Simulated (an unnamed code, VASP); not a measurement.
# Si (generalised stacking fault on (111) of Si (shuffle set)): VASP beside the unnamed code, part 2 of 3

One calculation is typed for both programs; each brings its own data sets. How far apart do they land? The structure shown is the end of the unnamed-code relaxation below.

VASP 6.6.1 and the unnamed code.

So far: The structure; the unnamed code: relaxation, PBE.

## 3. VASP: single point, PBE, pair 1

Level of this step: PBE; plane waves and PAW (Si) (VASP).

The same cell, functional, mesh and smearing now go to VASP, with its own data sets.

Lines of VASP's logs that name or quote its potential files are left out.

Input file INCAR:

```
SYSTEM = Si
PREC = Accurate
ENCUT = 400
EDIFF = 1E-06
NELM = 120
ISMEAR = -1
SIGMA = 0.025
LREAL = .FALSE.
ALGO = Normal
GGA = PE
NBANDS = 48
LORBIT = 11
LWAVE = .FALSE.
LCHARG = .FALSE.
ISIF = 2
LASPH = .TRUE.
GGA_COMPAT = .FALSE.
EFERMI = MIDGAP
KPAR = 4
```

Input file POSCAR:

```
Si
1.0
    3.8671600000      0.0000000000      0.0000000000
    1.9335800000      3.3490600000      0.0000000000
    2.2558500000      1.1163500000     25.2602300000
Si
16
Direct
    0.8785600000      0.9028600000      0.2914600000
    0.5321100000      0.5590200000      0.3229300000
    0.4930500000      0.5277800000      0.4166900000
    0.1467000000      0.1840200000      0.4479400000
    0.1076300000      0.1527800000      0.5416900000
    0.7612800000      0.8090200000      0.5729400000
    0.7222200000      0.7777800000      0.6666900000
    0.3758600000      0.4340200000      0.6979400000
    0.3368000000      0.4027800000      0.7916900000
    0.9904400000      0.0590200000      0.8229400000
    0.9513800000      0.0277800000      0.9166900000
    0.6050300000      0.6840200000      0.9479400000
    0.5659600000      0.6527800000      0.0416900000
    0.2196100000      0.3090200000      0.0729400000
    0.1805500000      0.2777800000      0.1667000000
    0.8341000000      0.9339400000      0.1981700000
```

Input file KPOINTS:

```
Automatic mesh
0
Gamma
5 5 1
0 0 0
```

Potentials, in the order of the species: Si (PBE family, release 64).

Run with:

```
$ mpirun -np 4 vasp_std
```

Numbers of over 12 decimals in the logs are rounded to 6 here.

What it wrote:

```text
[banner, memory and clock lines left out]
running    4 mpi-ranks, on    1 nodes
 distrk:  each k-point on    1 cores,    4 groups
 distr:  one band on    1 cores,    1 groups

 POSCAR found type information on POSCAR Si
 POSCAR found :  1 types and      16 ions
 LDA part: xc-table for (Slater+PW92), standard interpolation
 POSCAR, INCAR and KPOINTS ok, starting setup
 FFT: planning ... GRIDC
 FFT: planning ... GRID_SOFT
 FFT: planning ... GRID
 WAVECAR not read
 entering main loop
       N       E                     dE             d eps       ncg     rms          rms(c)
DAV:   1     0.120457128485E+03    0.12046E+03   -0.20534E+04  1248   0.888E+02
DAV:   2    -0.769803172045E+02   -0.19744E+03   -0.18469E+03  1568   0.149E+02
DAV:   3    -0.876532228458E+02   -0.10673E+02   -0.10519E+02  1608   0.318E+01
DAV:   4    -0.878646579719E+02   -0.21144E+00   -0.21051E+00  1640   0.560E+00
DAV:   5    -0.878702919692E+02   -0.56340E-02   -0.56277E-02  1576   0.813E-01    0.135E+01
DAV:   6    -0.869187513832E+02    0.95154E+00   -0.47777E-01  1520   0.196E+00    0.824E+00
DAV:   7    -0.864833580995E+02    0.43539E+00   -0.10763E+00  1496   0.305E+00    0.500E-01
DAV:   8    -0.864897604902E+02   -0.64024E-02   -0.66630E-02  1488   0.817E-01    0.196E-01
DAV:   9    -0.864915731574E+02   -0.18127E-02   -0.24130E-03  1616   0.183E-01    0.156E-01
DAV:  10    -0.864923000664E+02   -0.72691E-03   -0.72820E-04  1472   0.912E-02    0.430E-02
DAV:  11    -0.864923194631E+02   -0.19397E-04   -0.39215E-05  1576   0.229E-02    0.139E-02
DAV:  12    -0.864923214289E+02   -0.19657E-05   -0.22723E-06  1288   0.545E-03    0.126E-02
DAV:  13    -0.864923252304E+02   -0.38015E-05   -0.48792E-06  1432   0.810E-03    0.274E-03
DAV:  14    -0.864923252329E+02   -0.25448E-08   -0.24941E-07   944   0.195E-03
   1 F= -.86492325E+02 E0= -.86492323E+02  d E =-.481456E-05
```

Parts of OUTCAR (step 3):

```text
ion  position               nearest neighbor table
   1  0.879  0.903  0.291-   2 2.37   2 2.37   2 2.37  16 2.38
   2  0.532  0.559  0.323-   3 2.37   1 2.37   1 2.37   1 2.37
   3  0.493  0.528  0.417-   4 2.37   4 2.37   4 2.37   2 2.37
   4  0.147  0.184  0.448-   3 2.37   5 2.37   3 2.37   3 2.37
   5  0.108  0.153  0.542-   6 2.37   4 2.37   6 2.37   6 2.37
   6  0.761  0.809  0.573-   5 2.37   7 2.37   5 2.37   5 2.37
   7  0.722  0.778  0.667-   8 2.37   8 2.37   6 2.37   8 2.37
   8  0.376  0.434  0.698-   7 2.37   7 2.37   9 2.37   7 2.37
   9  0.337  0.403  0.792-  10 2.37  10 2.37   8 2.37  10 2.37
  10  0.990  0.059  0.823-   9 2.37   9 2.37  11 2.37   9 2.37
  11  0.951  0.028  0.917-  12 2.37  10 2.37  12 2.37  12 2.37
  12  0.605  0.684  0.948-  11 2.37  13 2.37  11 2.37  11 2.37
  13  0.566  0.653  0.042-  14 2.37  12 2.37  14 2.37  14 2.37
  14  0.220  0.309  0.073-  13 2.37  13 2.37  13 2.37  15 2.37
  15  0.181  0.278  0.167-  14 2.37  16 2.37  16 2.37  16 2.37
  16  0.834  0.934  0.198-  15 2.37  15 2.37  15 2.37   1 2.38

  LATTYP: Found a triclinic cell.
 ALAT       =     3.8671600000
 B/A-ratio  =     1.0000002686
 C/A-ratio  =     6.5643306564
 COS(alpha) =     0.0063476517
 COS(beta)  =     0.0888643622
 COS(gamma) =     0.4999998657

 Subroutine GETGRP returns: Found  2 space group operations
 (whereof  1 operations were pure point group operations)

The static configuration has the point symmetry C_1 .
 The point group associated with its full space group is S_2 .

 Found     13 irreducible k-points:

   k-points           NKPTS =     13   k-points in BZ     NKDIM =     13   number of bands    NBANDS=     48

   dimension x,y,z NGX =    28 NGY =   28 NGZ =  168
   dimension x,y,z NGXF=    56 NGYF=   56 NGZF=  336

   ENCUT  =  400.0 eV  29.40 Ry    5.42 a.u.   6.31  6.31 41.40*2*pi/ulx,y,z

   NELECT =      64.0000    total number of electrons

 k-points in reciprocal lattice and weights: Automatic mesh
   0.00000000  0.00000000  0.00000000       0.040
   0.20000000  0.00000000 -0.00000000       0.080
   0.40000000  0.00000000 -0.00000000       0.080
   0.00000000  0.20000000  0.00000000       0.080
   0.20000000  0.20000000  0.00000000       0.080
   0.40000000  0.20000000  0.00000000       0.080
  -0.40000000  0.20000000  0.00000000       0.080
  -0.20000000  0.20000000  0.00000000       0.080
   0.00000000  0.40000000  0.00000000       0.080
   0.20000000  0.40000000  0.00000000       0.080
   0.40000000  0.40000000  0.00000000       0.080
  -0.40000000  0.40000000  0.00000000       0.080
  -0.20000000  0.40000000  0.00000000       0.080

 average (electrostatic) potential at core
       1 -83.4814       2 -83.4770       3 -83.4682       4 -83.4695       5 -83.4689
       6 -83.4689       7 -83.4688       8 -83.4688       9 -83.4688      10 -83.4688
      11 -83.4689      12 -83.4689      13 -83.4695      14 -83.4682      15 -83.4770
      16 -83.4814

 E-fermi :   5.9324

 k-point     1 :       0.0000    0.0000    0.0000
  band No.  band energies     occupation
    ...
     28       5.3489      2.00000
     29       5.3662      2.00000
     30       5.5730      2.00000
     31       5.6218      1.99999
     32       5.7042      1.99978
     33       7.0901      0.00000
     34       7.2153      0.00000
     35       7.2196      0.00000
     36       7.5776      0.00000
     37       7.5792      0.00000
    ...

 k-point     2 :       0.2000    0.0000   -0.0000
  band No.  band energies     occupation
    ...
     28       4.6179      2.00000
     29       4.7703      2.00000
     30       4.8908      2.00000
     31       5.0136      2.00000
     32       5.1744      2.00000
     33       7.0497      0.00000
     34       7.2452      0.00000
     35       7.4300      0.00000
     36       7.6012      0.00000
     37       7.9597      0.00000
    ...

 k-point     3 :       0.4000    0.0000   -0.0000
  band No.  band energies     occupation
    ...
     28       3.8171      2.00000
     29       3.9320      2.00000
     30       4.3948      2.00000
     31       4.4601      2.00000
     32       4.6008      2.00000
     33       6.1787      0.00011
     34       6.5216      0.00000
     35       6.8351      0.00000
     36       6.8721      0.00000
     37       6.9531      0.00000
    ...

  Total        0.3638607      0.5318876     -0.8028897      0.0255179     -0.0516342     -1.2683061
  in kB        1.7819412      2.6048223     -3.9320053      0.1249692     -0.2528690     -6.2112971
  external PRESSURE =       0.1515860 kB  Pullay stress =       0.0000000 kB

  energy-cutoff  :      400.00
  volume of cell :      327.15
      direct lattice vectors                 reciprocal lattice vectors
     3.867160000  0.000000000  0.000000000     0.258587697 -0.149295623 -0.016495055
     1.933580000  3.349060000  0.000000000     0.000000000  0.298591246 -0.013195934
     2.255850000  1.116350000 25.260230000     0.000000000  0.000000000  0.039587921

 POSITION                                       TOTAL-FORCE (eV/Angst)
 -----------------------------------------------------------------------------------
      5.80077      3.34910      7.36235        -0.334676      0.008738      0.004042
      3.86715      2.23269      8.15729         0.081470     -0.010141     -0.031077
      3.86720      2.23274     10.52569        -0.079553     -0.003095      0.011292
      1.93362      1.11635     11.31507         0.013270      0.000336     -0.012832
      1.93361      1.11639     13.68321        -0.014998     -0.000830      0.012305
      5.80076      3.34906     14.47260         0.003564      0.000440     -0.011685
      5.80079      3.34909     16.84074        -0.003846     -0.000498      0.011806
      3.86717      2.23270     17.63012         0.001760      0.000409     -0.011740
      3.86720      2.23274     19.99827        -0.001760     -0.000409      0.011740
      5.80074      1.11635     20.78765         0.003846      0.000498     -0.011806
      5.80077      1.11638     23.15580        -0.003564     -0.000440      0.011685
      5.80077      3.34906     23.94518         0.014998      0.000830     -0.012305
      3.54491      2.23274      1.05310        -0.013270     -0.000336      0.012832
      1.61132      1.11635      1.84248         0.079553      0.003095     -0.011292
      1.61138      1.11640      4.21088        -0.081470      0.010141      0.031077
      5.47849      3.34905      5.00582         0.334676     -0.008738     -0.004042
 -----------------------------------------------------------------------------------
    total drift:                               -0.000001      0.000002     -0.000032

  FREE ENERGIE OF THE ION-ELECTRON SYSTEM (eV)
  ---------------------------------------------------
  free  energy   TOTEN  =       -86.4923252329 eV

  energy  without entropy=      -86.4923204184  energy(sigma->0) =      -86.49232283

 total charge
# of ion       s       p       d       tot
------------------------------------------
    1        0.748   0.928   0.000   1.676
    2        0.749   0.929   0.000   1.678
    3        0.748   0.931   0.000   1.680
    4        0.748   0.931   0.000   1.680
    5        0.748   0.931   0.000   1.680
    6        0.748   0.931   0.000   1.680
    7        0.748   0.931   0.000   1.680
    8        0.748   0.931   0.000   1.680
    9        0.748   0.931   0.000   1.680
   10        0.748   0.931   0.000   1.680
   11        0.748   0.931   0.000   1.680
   12        0.748   0.931   0.000   1.680
   13        0.748   0.931   0.000   1.680
   14        0.748   0.931   0.000   1.680
   15        0.749   0.929   0.000   1.678
   16        0.748   0.928   0.000   1.676
--------------------------------------------------
tot         11.973  14.889   0.000  26.863

[... 3 further parts left out ...]
```

The run ends at a pressure of 0.02 GPa, with forces up to 0.33 eV/Å.

## 4. Side by side

Known differences besides the potentials themselves: the cutoff is 420 eV in the unnamed code and 400 eV in VASP. Total energies have different zeros and are not compared.

Both answers:

| quantity | unnamed code | VASP | difference |
| --- | --- | --- | --- |
| gap on the k mesh (eV) | 0.472 | 0.474 | -0.002 |

Forces on 7 of the 16 atoms, those with the largest forces and the largest differences (eV/Å; atoms numbered as in POSCAR):

| atom | unnamed code x, y, z | VASP x, y, z |
| --- | --- | --- |
| Si1 | -0.333, 0.009, 0.004 | -0.335, 0.009, 0.004 |
| Si2 | 0.082, -0.010, -0.031 | 0.081, -0.010, -0.031 |
| Si3 | -0.079, -0.003, 0.011 | -0.080, -0.003, 0.011 |
| Si12 | 0.015, 0.001, -0.012 | 0.015, 0.001, -0.012 |
| Si14 | 0.079, 0.003, -0.011 | 0.080, 0.003, -0.011 |
| Si15 | -0.082, 0.010, 0.031 | -0.081, 0.010, 0.031 |
| Si16 | 0.333, -0.009, -0.004 | 0.335, -0.009, -0.004 |

The forces differ by 0.3 meV/Å r.m.s., which is 0.4 % of the r.m.s. force of 0.073 eV/Å (both taken over all components). A gap on the mesh is an upper bound, since the band edges may lie between its points.

## 5. The unnamed code: relaxation, PBE

This run makes the geometry at which the two programs are then compared.

The structure compared here is the end of the unnamed-code relaxation.

Input file input.yaml:

```yaml
crystal:
  lattice:
    - [3.86716, 0.0, 0.0]
    - [1.93358, 3.34906, 0.0]
    - [2.57811, 1.11635, 25.26023]
  atoms:
    - { symbol: Si, position: [0.85456, 0.90306, 0.29087] }
    - { symbol: Si, position: [0.5053, 0.5591, 0.32272] }
    - { symbol: Si, position: [0.4583, 0.52776, 0.41672] }
    - { symbol: Si, position: [0.10936, 0.18402, 0.44796] }
    - { symbol: Si, position: [0.06248, 0.15278, 0.54169] }
    - { symbol: Si, position: [0.71354, 0.80902, 0.57293] }
    - { symbol: Si, position: [0.66666, 0.77778, 0.66668] }
    - { symbol: Si, position: [0.3177, 0.43402, 0.69794] }
    - { symbol: Si, position: [0.27082, 0.40278, 0.79169] }
    - { symbol: Si, position: [0.92186, 0.05902, 0.82295] }
    - { symbol: Si, position: [0.87498, 0.02778, 0.9167] }
    - { symbol: Si, position: [0.52604, 0.68402, 0.94794] }
    - { symbol: Si, position: [0.47916, 0.65278, 0.04167] }
    - { symbol: Si, position: [0.13022, 0.30904, 0.07291] }
    - { symbol: Si, position: [0.08322, 0.2777, 0.16691] }
    - { symbol: Si, position: [0.73396, 0.93374, 0.19876] }
kpoints:
  mp_grid: { grid: [5, 5, 1] }
hamiltonian:
  xc: pbe
scf:
  occupations: { method: fermi_dirac, width: 0.025 }
output:
  forces: true
relax:
  f_tol: 0.05
  max_steps: 120
  constraints:
    - { sites: [0, 1, 2, 3, 4, 5, 6, 7, 8, 9, 10, 11, 12, 13, 14, 15], fix: xy }
```

Run with:

```
$ dft run input.yaml --threads 4 --pin off --max-ram 8192MiB --backend cpu --events-out ev --progress --plain --runs-dir out
```

What it wrote:

```text
[...]
Crystal: 16 atoms, lattice volume = 327.154 Å³
Basis set: ecut = 420 eV, 6459 PW (Γ), exchange–correlation on 54×54×360 points (8 copies of the dense FFT grid, shifted against one another)
Bands: 48, of which v1, the nominal top of the filled ones, is band 32 counted from 1 (31 counted from 0)
Symmetry: 2 space group operations
[...]
k-points: 13 of 25
[...]
- { symbol: Si, position: [0.062603, 0.152862, 0.541444] }
    - { symbol: Si, position: [0.713623, 0.809075, 0.572764] }
    - { symbol: Si, position: [0.666702, 0.777808, 0.666595] }
    - { symbol: Si, position: [0.317719, 0.434033, 0.697901] }
[...]
- { symbol: Si, position: [0.478981, 0.652661, 0.042028] }
    - { symbol: Si, position: [0.130009, 0.308900, 0.073331] }
    - { symbol: Si, position: [0.083039, 0.277579, 0.167273] }
    - { symbol: Si, position: [0.733848, 0.933665, 0.198984] }
[key lines of the parts left out:]
SCF converged after 6 iterations
Free energy (F): -10172.497681 eV
Fermi energy:    6.316959 eV
```

Elapsed: 4.4 s, on 4 threads of Intel Xeon Platinum 8488C (Sapphire Rapids), shared host; peak memory 0.91 GiB.

## 6. VASP: single point, PBE, pair 2

The same cell, functional, mesh and smearing now go to VASP, with its own data sets.

INCAR is that of step 3.

Input file POSCAR:

```
Si
1.0
    3.8671600000      0.0000000000      0.0000000000
    1.9335800000      3.3490600000      0.0000000000
    2.5781100000      1.1163500000     25.2602300000
Si
16
Direct
    0.8546700000      0.9031300000      0.2906500000
    0.5054800000      0.5592200000      0.3223600000
    0.4585100000      0.5279000000      0.4163000000
    0.1095400000      0.1841400000      0.4476000000
    0.0626000000      0.1528600000      0.5414400000
    0.7136200000      0.8090800000      0.5727600000
    0.6667000000      0.7778100000      0.6666000000
    0.3177200000      0.4340300000      0.6979000000
    0.2708000000      0.4027700000      0.7917300000
    0.9218200000      0.0589900000      0.8230300000
    0.8749000000      0.0277200000      0.9168700000
    0.5259200000      0.6839400000      0.9481900000
    0.4789800000      0.6526600000      0.0420300000
    0.1300100000      0.3089000000      0.0733300000
    0.0830400000      0.2775800000      0.1672700000
    0.7338500000      0.9336700000      0.1989800000
```

KPOINTS is that of step 3.

Run with:

```
$ mpirun -np 4 vasp_std
```

What it wrote:

```text
[... set-up lines as in an earlier step ...]
 entering main loop
       N       E                     dE             d eps       ncg     rms          rms(c)
DAV:   1     0.121322563884E+03    0.12132E+03   -0.20566E+04  1248   0.890E+02
DAV:   2    -0.768550597823E+02   -0.19818E+03   -0.18623E+03  1544   0.148E+02
DAV:   3    -0.874907797388E+02   -0.10636E+02   -0.10471E+02  1600   0.317E+01
DAV:   4    -0.877015688521E+02   -0.21079E+00   -0.20998E+00  1592   0.557E+00
[...]
DAV:  12    -0.863319547624E+02   -0.38095E-05   -0.85177E-06  1632   0.102E-02    0.113E-02
DAV:  13    -0.863319606892E+02   -0.59268E-05   -0.12070E-05  1456   0.125E-02    0.303E-03
DAV:  14    -0.863319609108E+02   -0.22158E-06   -0.25272E-07   992   0.195E-03
   1 F= -.86331961E+02 E0= -.86331894E+02  d E =-.133106E-03
```

Parts of OUTCAR (step 6):

```text
  Total       -0.1549954      0.4874095     -1.2033149      0.0551463     -0.2123192     -2.4782914
  in kB       -0.7590618      2.3869989     -5.8930145      0.2700690     -1.0397943    -12.1369784
  external PRESSURE =      -1.4216925 kB  Pullay stress =       0.0000000 kB

 POSITION                                       TOTAL-FORCE (eV/Angst)
 -----------------------------------------------------------------------------------
      5.80075      3.34910      7.34189        -0.661414      0.037302     -0.026563
      3.86715      2.23273      8.14289         0.156071     -0.041759      0.016561
      3.86714      2.23271     10.51583        -0.153313     -0.011187     -0.000042
      1.93362      1.11637     11.30648         0.025474     -0.000546     -0.007638
      1.93354      1.11637     13.67690        -0.029093     -0.001897      0.011182
      5.80074      3.34906     14.46805         0.006524      0.000398     -0.008866
      5.80076      3.34909     16.83847        -0.006680     -0.000821      0.005235
      3.86717      2.23269     17.62911         0.002567      0.000561     -0.007320
      3.86718      2.23275     19.99928        -0.002567     -0.000561      0.007320
      5.80075      1.11635     20.78993         0.006680      0.000821     -0.005235
      5.80077      1.11638     23.16035        -0.006524     -0.000398      0.008866
      5.80081      3.34907     23.95150         0.029093      0.001897     -0.011182
      3.22262      2.23272      1.06169        -0.025474      0.000546      0.007638
      1.28911      1.11639      1.85233         0.153313      0.011187      0.000042
      1.28909      1.11636      4.22528        -0.156071      0.041759     -0.016561
      5.15623      3.34905      5.02628         0.661414     -0.037302      0.026563
 -----------------------------------------------------------------------------------
    total drift:                               -0.000001      0.000001     -0.000021

  FREE ENERGIE OF THE ION-ELECTRON SYSTEM (eV)
  ---------------------------------------------------
  free  energy   TOTEN  =       -86.3319609108 eV

  energy  without entropy=      -86.3318278046  energy(sigma->0) =      -86.33189436

[... 1 part as in an earlier step ...]

[... 2 further parts left out ...]
[key lines of the parts left out:]
E-fermi :   5.9233
```

The run ends at a pressure of -0.14 GPa, with forces up to 0.66 eV/Å.

## 7. Comparison

Both answers:

| quantity | unnamed code | VASP | difference |
| --- | --- | --- | --- |
| gap on the k mesh (eV) | 0.281 | 0.282 | -0.001 |

Forces on 8 of the 16 atoms, those with the largest forces and the largest differences (eV/Å; atoms numbered as in POSCAR):

| atom | unnamed code x, y, z | VASP x, y, z |
| --- | --- | --- |
| Si1 | -0.659, 0.037, -0.027 | -0.661, 0.037, -0.027 |
| Si2 | 0.157, -0.041, 0.018 | 0.156, -0.042, 0.017 |
| Si3 | -0.153, -0.011, 0.000 | -0.153, -0.011, 0.000 |
| Si10 | 0.007, 0.001, -0.008 | 0.007, 0.001, -0.005 |
| Si12 | 0.029, 0.002, -0.011 | 0.029, 0.002, -0.011 |
| Si14 | 0.153, 0.011, 0.000 | 0.153, 0.011, 0.000 |
| Si15 | -0.157, 0.041, -0.018 | -0.156, 0.042, -0.017 |
| Si16 | 0.659, -0.037, 0.027 | 0.661, -0.037, 0.027 |

The forces differ by 0.9 meV/Å r.m.s., which is 0.6 % of the r.m.s. force of 0.143 eV/Å (both taken over all components). A gap on the mesh is an upper bound, since the band edges may lie between its points.

[end of part 2 of 3]

[Lines on the potential files, build, host, timing and source positions are cut from VASP's logs without a mark.]

[Logs are printed without paths, hosts, clocks, repeated set-up lines and the standing remarks that a program may print on its own settings, such as how far it seeks lower states.]

[Hosts, paths, dates, database ids (printed as entryN), source tags and the programs' standing remarks are cut or masked in the printed files.]

[VASP runs that did not converge can be left out without a line of their own.]
